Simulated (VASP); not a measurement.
A convergence study with VASP on HfC (space group no. 225 when undisturbed): a few settings are varied, all else stays as given below, so the limit is that of these other settings. One atom is moved off its site, so that forces are finite.

```
HfC
1.0
    0.00000     2.33160     2.33160
    2.33160     0.00000     2.33160
    2.33160     2.33160     0.00000
Hf C
1 1
Direct
  0.01072   0.01072   0.98928
  0.50000   0.50000   0.50000
```

Computed with LDA (Ceperley-Alder, Perdew-Zunger), VASP's LDA PAW potentials (set 64) (plane waves; VASP 6.6.1). The last row used: 400 eV cut-off, 17×17×17 Γ-centred mesh shifted by (0.5, 0.5, 0.5), Fermi-Dirac smearing of 0.10 eV, potentials Hf_pv C.

Unless said otherwise, spin-orbit coupling is left out, though it shifts the bands of the heavy elements here.

| setting | E (eV/atom) | pressure (GPa) | largest force (eV/Å) | irreducible k-points |
|---|---|---|---|---|
| 2×2×2 mesh | -11.4744 | -13.34 | 0.550 | 3 |
| 3×3×3 mesh | -11.3904 | -13.49 | 0.368 | 10 |
| 4×4×4 mesh | -11.3980 | -13.84 | 0.310 | 20 |
| 5×5×5 mesh | -11.4052 | -13.91 | 0.299 | 39 |
| 6×6×6 mesh | -11.4114 | -13.99 | 0.318 | 63 |
| 7×7×7 mesh | -11.4139 | -14.03 | 0.336 | 100 |
| 8×8×8 mesh | -11.4153 | -14.05 | 0.343 | 144 |
| 9×9×9 mesh | -11.4161 | -14.06 | 0.345 | 205 |
| 10×10×10 mesh | -11.4165 | -14.07 | 0.344 | 275 |
| 12×12×12 mesh | ___ | -14.07 | 0.339 | 468 |
| 13×13×13 mesh | -11.4162 | -14.07 | 0.339 | 595 |
| 14×14×14 mesh | -11.4161 | -14.07 | ___ | 735 |
| 16×16×16 mesh | -11.4161 | -14.07 | 0.341 | 1088 |
| 17×17×17 mesh | -11.4161 | -14.07 | 0.341 | 1305 |

**Question.** What belongs in the gaps?

**Answer.** 
- 12×12×12 mesh, E (eV/atom): -11.4163
- 14×14×14 mesh, largest force (eV/Å): 0.340

Left out are rungs that failed or repeat a setting and relaxations that didn't move; long series are thinned to 24 rows.

The structure is a typed HfC crystal (space group no. 225). The cell was not relaxed at this level, it is distorted from the ideal structure.
